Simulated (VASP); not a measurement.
Method: PBE GGA, VASP's PBE PAW potentials (set 64) (plane waves; VASP).

The input files of a VASP run:

File POSCAR:
```
Al in layer 5 of a Ge(100) film
1
    8.1458700000     0.0000000000     0.0000000000
    0.0000000000     8.1458700000     0.0000000000
    0.0000000000     0.0000000000    31.3220000000
Ge Al H
43 1 16
Direct
  0.9998301895   0.0000991650   0.2703662463
  0.2499885292   0.9999347323   0.3156092630
  0.2500066050   0.2500026302   0.3620436568
  0.9995315432   0.2499720103   0.4080792885
  0.0016788605   0.9988660722   0.4540314326
  0.2501234951   0.0037445353   0.5005384444
  0.0021436791   0.2500780320   0.5918953462
  0.9984478013   0.0014080818   0.6381145760
  0.2499527356   0.9996421957   0.6843283007
  0.2500039030   0.2500090952   0.7295916221
  0.9998275876   0.4998950679   0.2703658661
  0.2499887380   0.5000527811   0.3156061406
  0.2500138252   0.7499898865   0.3620270939
  0.9984428585   0.7499823152   0.4078164168
  0.0015017635   0.5011384122   0.4539958349
  0.2501112823   0.4978573800   0.5002615474
  0.2499782762   0.7502854594   0.5450230342
  0.0008582979   0.7499784604   0.5921187319
  0.9983342040   0.4985863534   0.6381340380
  0.2499534849   0.5003689203   0.6843242956
  0.2500373431   0.7499948304   0.7296057084
  0.5001598788   0.0000943125   0.2703702716
  0.7500171153   0.9997849221   0.3156041652
  0.7499916813   0.2500195930   0.3619329949
  0.5004801104   0.2499727328   0.4080850934
  0.4983147431   0.9987093215   0.4540010264
  0.7499600662   0.0006840098   0.4998893673
  0.7504230610   0.2499667446   0.5467922078
  0.5004217313   0.2500621294   0.5922552800
  0.5015985887   0.0011048448   0.6381808542
  0.7500016702   0.9982277423   0.6846409888
  0.7499841988   0.2500179038   0.7295313336
  0.5001624561   0.4998998946   0.2703698321
  0.7500167381   0.5002125072   0.3155975646
  0.7499574979   0.7499678701   0.3617509037
  0.5016211400   0.7500090802   0.4077801249
  0.4984883256   0.5012985496   0.4539655157
  0.7499591006   0.4993739896   0.4999039736
  0.7499926119   0.7499801450   0.5459765364
  0.4991798285   0.7499772928   0.5920949572
  0.5016795678   0.4987995169   0.6381834023
  0.7500017568   0.5018388633   0.6846561445
  0.7500321763   0.7500359321   0.7297817111
  0.2505625937   0.2505497645   0.5461593059
  0.0001243008   0.1495323589   0.2396361139
  0.0000535728   0.8505773627   0.2396827605
  0.3991696700   0.2499942575   0.7602846766
  0.1008195117   0.2499940690   0.7602837943
  0.0000536717   0.6494124979   0.2396826073
  0.0001287151   0.3504630166   0.2396349600
  0.3992797232   0.7499991322   0.7602907185
  0.1007314865   0.7499992444   0.7602808444
  0.4998749511   0.1495273084   0.2396383274
  0.4999344777   0.8505752538   0.2396824823
  0.8991128728   0.2499941154   0.7603147334
  0.6008699579   0.2499942574   0.7603169293
  0.4999346631   0.6494145729   0.2396823160
  0.4998702278   0.3504680395   0.2396371601
  0.8991149044   0.7500179395   0.7604189244
  0.6008486523   0.7500174947   0.7604292120
```

**INCAR**
```
# general
SYSTEM  = Al in layer 5 of a Ge(100) film
PREC    = Normal
ENCUT   = 450   # plane-wave cut-off (eV)
LREAL   = Auto   # projection in real space or not
LASPH   = T   # aspherical one-centre terms
SYMPREC = 1E-4

# electronic loop
EDIFF   = 1E-6   # SCF stop (eV)
NELM    = 100   # most electronic steps
NELMIN  = 4
ALGO    = Normal   # blocked Davidson
LMAXMIX = 4

# smearing
ISMEAR  = 0
SIGMA   = 0.05

# functional
GGA     = PE   # PBE

# spin
ISPIN   = 2
MAGMOM  = 60*0.0167
NUPDOWN = 1

# output
LWAVE   = F
LCHARG  = F
LORBIT  = 11   # lm-projected
LVHAR   = T

# other
LDIPOL  = T
IDIPOL  = 3
DIPOL   = 0.5 0.5 0.5
```

KPOINTS:
```
Automatic mesh
0
Gamma
3 3 1
0 0 0
```

POTCAR, in this order: Ge Al H (PBE.64 set). Program: vasp_std. Read from the step before: WAVECAR.

Output of the run:

**OSZICAR**
```
       N       E                     dE             d eps       ncg     rms          rms(c)
DAV:   1    -0.245265418046E+03   -0.24527E+03   -0.78689E-05  3257   0.340E-02    0.696E-03
DAV:   2    -0.245265423154E+03   -0.51084E-05   -0.24344E-04  3216   0.657E-02    0.899E-03
DAV:   3    -0.245265402452E+03    0.20703E-04   -0.71714E-05  2832   0.357E-02    0.174E-03
DAV:   4    -0.245265402157E+03    0.29461E-06   -0.79395E-06  3104   0.611E-03
   1 F= -.24526540E+03 E0= -.24526165E+03  d E =-.751301E-02  mag=     1.0000
```

File OUTCAR:
```
------------------------ aborting loop because EDIFF is reached ----------------------------------------
  FORCE on cell =-STRESS in cart. coord.  units (eV):
  Direction    XX          YY          ZZ          XY          YZ          ZX
  --------------------------------------------------------------------------------------
  Total        9.4035099      9.6748083      0.0541118      0.0040532      0.0559341     -0.0927924
  in kB        7.2489672      7.4581054      0.0417136      0.0031245      0.0431184     -0.0715317
  external PRESSURE =       4.9162621 kB  Pullay stress =       0.0000000 kB
  volume of cell :     2078.38
      direct lattice vectors                 reciprocal lattice vectors
     8.145870000  0.000000000  0.000000000     0.122761596  0.000000000  0.000000000
     0.000000000  8.145870000  0.000000000     0.000000000  0.122761596  0.000000000
     0.000000000  0.000000000 31.322000000     0.000000000  0.000000000  0.031926441
 POSITION                                       TOTAL-FORCE (eV/Angst)
 -----------------------------------------------------------------------------------
      8.14449      0.00081      8.46841         0.007546      0.008859     -0.002690
      2.03637      8.14534      9.88551        -0.000102      0.004534      0.020122
      2.03652      2.03649     11.33993         0.000920     -0.000459     -0.031707
      8.14205      2.03624     12.78186         0.013039      0.004230     -0.021660
      0.01368      8.13663     14.22117         0.007556      0.008885     -0.003994
      2.03747      0.03050     15.67787        -0.003894     -0.082901     -0.080637
      0.01746      2.03710     18.53935         0.026490     -0.004175      0.061117
      8.13323      0.01147     19.98702         0.009533     -0.023028      0.037198
      2.03608      8.14296     21.43453        -0.001981      0.017952     -0.024355
      2.03650      2.03654     22.85227         0.000457     -0.000416     -0.082129
      8.14447      4.07208      8.46840         0.008662     -0.010846     -0.003467
      2.03638      4.07336      9.88542         0.000046     -0.006255      0.020177
      2.03658      6.10932     11.33941        -0.000762     -0.001990     -0.048382
      8.13319      6.10926     12.77363         0.005917      0.002026     -0.046924
      0.01223      4.08221     14.22006        -0.007327     -0.006392     -0.020006
      2.03737      4.05548     15.66919         0.000446      0.026148     -0.019251
      2.03629      6.11173     17.07121         0.001760      0.021447     -0.023774
      0.00699      6.10923     18.54634         0.036392      0.003105      0.008442
      8.13230      4.06142     19.98763         0.012586      0.025253      0.036765
      2.03609      4.07594     21.43441        -0.001733     -0.020690     -0.026285
      2.03677      6.10936     22.85271        -0.000851     -0.000970     -0.036150
      4.07424      0.00077      8.46854        -0.005745      0.008879     -0.002415
      6.10954      8.14412      9.88535        -0.001453      0.016709     -0.005637
      6.10933      2.03663     11.33647         0.000305     -0.000878     -0.055460
      4.07685      2.03625     12.78204        -0.018028      0.007540     -0.025432
      4.05921      8.13536     14.22022        -0.002405      0.013472     -0.010803
      6.10908      0.00557     15.65753        -0.000833      0.028617      0.008842
      6.11285      2.03620     17.12663         0.000001      0.001584      0.032342
      4.07637      2.03697     18.55062        -0.121767     -0.003960     -0.032021
      4.08596      0.00900     19.98910        -0.008817     -0.024779      0.039259
      6.10942      8.13143     21.44433         0.006672      0.047442      0.070669
      6.10927      2.03661     22.85038        -0.000484     -0.000274     -0.074072
      4.07426      4.07212      8.46852        -0.006880     -0.010927     -0.003250
      6.10954      4.07467      9.88515        -0.001597     -0.020849     -0.006266
      6.10906      6.10914     11.33076         0.009761      0.004082     -0.110491
      4.08614      6.10948     12.77249        -0.011104      0.001243     -0.053583
      4.06062      4.08351     14.21911         0.011741     -0.009414     -0.027563
      6.10907      4.06784     15.65799        -0.001052     -0.037156      0.013490
      6.10934      6.10924     17.10108         0.006996      0.005225      0.003819
      4.06625      6.10922     18.54560        -0.040802      0.001461      0.014356
      4.08662      4.06316     19.98918        -0.015768      0.035599      0.050917
      6.10942      4.08791     21.44480         0.004060     -0.047469      0.075946
      6.10966      6.10970     22.85822        -0.001081      0.002000      0.043990
      2.04105      2.04095     17.10680         0.067678      0.031905      0.118140
      0.00101      1.21807      7.50588         0.000684      0.023039      0.038894
      0.00044      6.92869      7.50734        -0.000636     -0.029800      0.036651
      3.25158      2.03642     23.81364         0.060584     -0.000969     -0.010570
      0.82126      2.03642     23.81361        -0.059202     -0.001016     -0.011498
      0.00044      5.29003      7.50734        -0.000601      0.028295      0.036329
      0.00105      2.85483      7.50585         0.000082     -0.024955      0.039233
      3.25248      6.10940     23.81383         0.052955     -0.000934     -0.019365
      0.82055      6.10940     23.81352        -0.049970     -0.001052     -0.021717
      4.07192      1.21803      7.50595        -0.000596      0.022922      0.039057
      4.07240      6.92868      7.50733         0.001171     -0.029223      0.037299
      7.32406      2.03642     23.81458         0.044403     -0.000967     -0.022091
      4.89461      2.03642     23.81465        -0.044244     -0.000893     -0.021225
      4.07240      5.29005      7.50733         0.001130      0.027727      0.036957
      4.07188      2.85487      7.50592         0.000015     -0.024834      0.039344
      7.32407      6.10955     23.81784         0.070325     -0.000881      0.017763
      4.89444      6.10955     23.81816        -0.060202     -0.000832      0.007754
 -----------------------------------------------------------------------------------
    total drift:                               -0.015512      0.056995     -0.229443
  FREE ENERGIE OF THE ION-ELECTRON SYSTEM (eV)
  ---------------------------------------------------
  free  energy   TOTEN  =      -245.2654021571 eV

  energy  without entropy=     -245.2578891473  energy(sigma->0) =     -245.26164565

 total charge

# of ion       s       p       d       tot
------------------------------------------
    1        1.102   1.363   0.081   2.546
    2        1.122   1.229   0.052   2.403
    3        1.129   1.206   0.054   2.390
    4        1.133   1.205   0.054   2.391
    5        1.134   1.202   0.054   2.390
    6        1.139   1.240   0.049   2.428
    7        1.137   1.241   0.049   2.427
    8        1.130   1.203   0.054   2.387
    9        1.123   1.224   0.052   2.399
   10        1.102   1.363   0.081   2.546
   11        1.102   1.363   0.081   2.546
   12        1.122   1.229   0.052   2.403
   13        1.130   1.204   0.053   2.387
   14        1.133   1.210   0.055   2.398
   15        1.134   1.203   0.054   2.391
   16        1.138   1.241   0.049   2.429
   17        1.135   1.196   0.054   2.385
   18        1.134   1.196   0.053   2.383
   19        1.130   1.204   0.054   2.388
   20        1.123   1.224   0.052   2.399
   21        1.102   1.365   0.081   2.548
   22        1.102   1.363   0.081   2.546
   23        1.122   1.231   0.053   2.406
   24        1.129   1.208   0.054   2.392
...
```
(Selected blocks of OUTCAR.)

**OUTCAR**
```
 val. band max:       -0.4988505851   @ k =   0.0000   0.0000   0.0000

 cond. band min:      -0.9086013799   @ k =   0.3333   0.0000   0.0000


 Fermi energy:        -0.3090757690

 spin component 1

 k-point     1 :       0.0000    0.0000    0.0000
  band No.  band energies     occupation
      1     -12.5103      1.00000
      2     -12.2416      1.00000
      3     -11.7841      1.00000
      4     -11.1684      1.00000
      5     -10.9348      1.00000
      6     -10.8694      1.00000
      7     -10.8537      1.00000
      8     -10.8504      1.00000
      9     -10.8181      1.00000
     10     -10.7909      1.00000
     11     -10.7241      1.00000
     12     -10.7132      1.00000
     13     -10.7030      1.00000
     14     -10.4094      1.00000
     15     -10.2671      1.00000
     16     -10.1320      1.00000
     17     -10.0546      1.00000
     18      -9.4094      1.00000
     19      -9.3171      1.00000
     20      -9.2512      1.00000
     21      -8.9955      1.00000
     22      -8.9752      1.00000
     23      -8.9667      1.00000
     24      -8.9488      1.00000
     25      -8.8887      1.00000
     26      -8.8837      1.00000
     27      -8.8496      1.00000
     28      -8.8331      1.00000
     29      -8.3814      1.00000
     30      -8.2196      1.00000
     31      -7.6015      1.00000
     32      -7.5193      1.00000
     33      -7.4421      1.00000
     34      -7.4187      1.00000
     35      -7.2847      1.00000
     36      -7.2786      1.00000
     37      -7.1572      1.00000
     38      -7.0299      1.00000
     39      -6.9298      1.00000
     40      -6.8826      1.00000
     41      -6.1662      1.00000
     42      -5.9943      1.00000
     43      -5.9219      1.00000
     44      -5.8516      1.00000
     45      -5.7694      1.00000
     46      -5.5781      1.00000
     47      -4.7409      1.00000
     48      -4.6540      1.00000
     49      -4.3485      1.00000
...
```

This is a static run, and its electronic loop converged. The geometry is not fully relaxed: forces of up to 0.14 eV/Å remain. The total moment of 1 μB is imposed by NUPDOWN, not found by the run.

The cell is a thin slab with vacuum, built from Ge (diamond).
